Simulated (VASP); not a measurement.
Data:

```
CELL_PARAMETERS angstrom
     11.56740     0.00000     0.00000
      0.00000    11.56740     0.00000
      0.00000     0.00000    11.56740
ATOMIC_POSITIONS crystal
  Ge 0.50000 0.00000 0.00000
  Ge 0.62500 0.12500 0.12500
  Ge 0.75000 0.25000 0.00000
  Ge 0.87500 0.37500 0.12500
  Ge 0.75000 0.00000 0.25000
  Ge 0.87500 0.12500 0.37500
  Ge 0.00000 0.00000 0.00000
  Ge 0.12500 0.12500 0.12500
  Ge 0.25000 0.25000 0.00000
  Ge 0.37500 0.37500 0.12500
  Ge 0.50000 0.50000 0.00000
  Ge 0.62500 0.62500 0.12500
  Ge 0.75000 0.75000 0.00000
  Ge 0.87500 0.87500 0.12500
  Ge 0.25000 0.00000 0.25000
  Ge 0.37500 0.12500 0.37500
  Ge 0.50368 0.24901 0.24819
  Ge 0.75103 0.49972 0.24784
  Ge 0.87500 0.62500 0.37500
  Ge 0.50000 0.00000 0.50000
  Ge 0.62500 0.12500 0.62500
  Ge 0.75036 0.25405 0.50074
  Ge 0.87500 0.37500 0.62500
  Ge 0.75000 0.00000 0.75000
  Ge 0.87500 0.12500 0.87500
  Ge 0.00000 0.50000 0.00000
  Ge 0.12500 0.62500 0.12500
  Ge 0.25000 0.75000 0.00000
  Ge 0.37500 0.87500 0.12500
  Ge 0.00000 0.25000 0.25000
  Ge 0.12500 0.37500 0.37500
  Ge 0.25000 0.50000 0.25000
  Ge 0.37500 0.62500 0.37500
  Ge 0.50000 0.75000 0.25000
  Ge 0.62500 0.87500 0.37500
  Ge 0.00000 0.00000 0.50000
  Ge 0.12500 0.12500 0.62500
  Ge 0.25000 0.25000 0.50000
  Ge 0.37500 0.37500 0.62500
  Ge 0.62500 0.62500 0.62500
  Ge 0.75000 0.75000 0.50000
  Ge 0.87500 0.87500 0.62500
  Ge 0.25000 0.00000 0.75000
  Ge 0.37500 0.12500 0.87500
  Ge 0.50000 0.25000 0.75000
  Ge 0.62500 0.37500 0.87500
  Ge 0.75000 0.50000 0.75000
  Ge 0.87500 0.62500 0.87500
  Ge 0.00000 0.75000 0.25000
  Ge 0.12500 0.87500 0.37500
  Ge 0.00000 0.50000 0.50000
  Ge 0.12500 0.62500 0.62500
  Ge 0.25000 0.75000 0.50000
  Ge 0.37500 0.87500 0.62500
  Ge 0.00000 0.25000 0.75000
  Ge 0.12500 0.37500 0.87500
  Ge 0.25000 0.50000 0.75000
  Ge 0.37500 0.62500 0.87500
  Ge 0.50000 0.75000 0.75000
  Ge 0.62500 0.87500 0.87500
  Ge 0.00000 0.75000 0.75000
  Ge 0.12500 0.87500 0.87500
  Sn 0.50290 0.49713 0.50357
```
Cell charge -1.

All values below come from PBE GGA, VASP's PBE PAW potentials (set 64) (plane waves; VASP). Numerical set-up: PREC = Normal, LREAL = Auto, ISYM = 0, NELECT = 253.0, EDIFF = 1E-5, 400 eV cut-off, 1×1×1 Γ-centred mesh, Gaussian smearing of 0.050 eV, potentials Ge Sn. Starting moments (MAGMOM): 63*0.0159. The cell's moment is fixed (NUPDOWN = 1).

The cell is charged, with a uniform compensating background. The supercell is sampled at Γ alone, which is coarse: total energies, pressure and levels can be off, energies of defects by several tenths of an eV.

The ions are relaxed. What does this cell relax into?

```
CELL_PARAMETERS angstrom
     11.56740     0.00000     0.00000
      0.00000    11.56740     0.00000
      0.00000     0.00000    11.56740
ATOMIC_POSITIONS crystal
  Ge 0.49845 0.00135 0.00133
  Ge 0.62313 0.12991 0.13003
  Ge 0.74817 0.25189 0.00247
  Ge 0.87012 0.37696 0.13001
  Ge 0.74824 0.00240 0.25196
  Ge 0.86999 0.13007 0.37716
  Ge 0.00054 0.99991 0.99965
  Ge 0.12224 0.12631 0.12621
  Ge 0.24981 0.24776 0.00082
  Ge 0.37535 0.37585 0.12542
  Ge 0.50090 0.49941 0.99993
  Ge 0.62443 0.62495 0.12546
  Ge 0.75252 0.75038 0.00085
  Ge 0.87400 0.87806 0.12608
  Ge 0.24978 0.00083 0.24763
  Ge 0.37538 0.12542 0.37568
  Ge 0.50169 0.25899 0.25888
  Ge 0.74112 0.49844 0.25891
  Ge 0.87472 0.62480 0.37559
  Ge 0.50082 0.99994 0.49935
  Ge 0.62441 0.12540 0.62487
  Ge 0.74115 0.25908 0.49871
  Ge 0.87481 0.37581 0.62492
  Ge 0.75242 0.00075 0.75035
  Ge 0.87384 0.12620 0.87794
  Ge 0.99874 0.50162 0.00135
  Ge 0.12449 0.62664 0.12422
  Ge 0.25038 0.74970 0.99784
  Ge 0.37345 0.87557 0.12423
  Ge 0.99766 0.25189 0.25198
  Ge 0.12494 0.37547 0.37541
  Ge 0.24819 0.49971 0.24765
  Ge 0.37553 0.62451 0.36769
  Ge 0.50040 0.75194 0.24773
  Ge 0.62464 0.87519 0.37547
  Ge 0.99872 0.00133 0.50172
  Ge 0.12451 0.12419 0.62669
  Ge 0.24816 0.24761 0.49964
  Ge 0.37534 0.36756 0.62469
  Ge 0.63254 0.62471 0.62466
  Ge 0.75247 0.75189 0.49958
  Ge 0.87583 0.87553 0.62667
  Ge 0.25037 0.99787 0.74983
  Ge 0.37347 0.12435 0.87560
  Ge 0.50045 0.24771 0.75193
  Ge 0.62467 0.37544 0.87526
  Ge 0.75246 0.49973 0.75196
  Ge 0.87586 0.62665 0.87565
  Ge 0.99926 0.75038 0.24753
  Ge 0.12501 0.87505 0.37504
  Ge 0.00017 0.49931 0.49923
  Ge 0.12561 0.62385 0.62385
  Ge 0.25273 0.74733 0.50045
  Ge 0.37624 0.87447 0.62389
  Ge 0.99928 0.24760 0.75036
  Ge 0.12499 0.37505 0.87508
  Ge 0.25266 0.50045 0.74745
  Ge 0.37634 0.62383 0.87444
  Ge 0.49971 0.74742 0.74739
  Ge 0.62507 0.87504 0.87512
  Ge 0.00221 0.74973 0.74978
  Ge 0.12485 0.87520 0.87527
  Sn 0.52752 0.47254 0.47283
```
Cell charge -1. The cell ends with 1.00 μB, on the first 30 sites 0.01 0.01 0.01 0.01 0.01 0.01 0.00 0.01 0.01 0.01 0.00 0.01 0.01 0.01 0.01 0.01 0.01 0.01 0.01 0.00 0.01 0.01 0.01 0.01 0.01 0.01 0.01 0.01 0.01 0.01 μB.

How much energy does the relaxation gain?

The energy (σ→0) changes by -8.9 meV/atom, in 22 ionic steps.

| step | E(σ→0) (eV) | max force (eV/Å) | pressure (GPa) | volume (Å³) |
|---|---|---|---|---|
| 1 | -269.8479 | 1.628 | 2.72 | 1547.77 |
| 2 | -270.1903 | 0.702 | 2.62 | 1547.77 |
| 3 | -270.2439 | 0.507 | 2.60 | 1547.77 |
| 4 | -270.2904 | 0.319 | 2.56 | 1547.77 |
| 5 | -270.3026 | 0.249 | 2.53 | 1547.77 |
| 6 | -270.3219 | 0.225 | 2.49 | 1547.77 |
| 7 | -270.3365 | 0.190 | 2.43 | 1547.77 |
| 8 | -270.3375 | 0.179 | 2.42 | 1547.77 |
| 9 | -270.3531 | 0.151 | 2.38 | 1547.77 |
| 10 | -270.3707 | 0.147 | 2.30 | 1547.77 |
| 11 | -270.3863 | 0.087 | 2.26 | 1547.77 |
| 12 | -270.3945 | 0.088 | 2.21 | 1547.77 |
| 13 | -270.3950 | 0.106 | 2.19 | 1547.77 |
| 14 | -270.4027 | 0.057 | 2.16 | 1547.77 |
| 15 | -270.4031 | 0.059 | 2.15 | 1547.77 |
| 16 | -270.4059 | 0.036 | 2.15 | 1547.77 |
| 17 | -270.4062 | 0.042 | 2.14 | 1547.77 |
| 18 | -270.4080 | 0.047 | 2.14 | 1547.77 |
| 19 | -270.4084 | 0.062 | 2.15 | 1547.77 |
| 20 | -270.4096 | 0.042 | 2.15 | 1547.77 |
| 21 | -270.4105 | 0.046 | 2.15 | 1547.77 |
| 22 | -270.4117 | 0.020 | 2.15 | 1547.77 |

The cell is a supercell with a defect, built from Ge (diamond): Sn_Ge-vac_Ge, charge -1.
